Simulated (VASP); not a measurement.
Take NaBr (rock salt), without spin-orbit terms, in VASP with PAW potentials, and its band gap. The mesh is coarse and the basis finite, so the quasiparticle values are not converged.

**Question.** One run gives 6.72 eV. Which level is it?
A. evGW0@PBE (starting cell)
B. G0W0@PBE (starting cell)
C. PBEsol (own cell)
D. SCAN (own cell)

**Answer.** B, G0W0@PBE (starting cell).  The others give 7.18 (evGW0@PBE (starting cell)), 4.06 (PBEsol (own cell)), 5.03 (SCAN (own cell)).

Only levels that ran to the end are used. Left out are those held back, those with too coarse a band path, GW runs whose mesh misses a band edge, hybrids' fits of cells that aren't cubic and levels without matching references; a question may draw on a part of the rest.

The compound is NaBr in the rock salt structure.
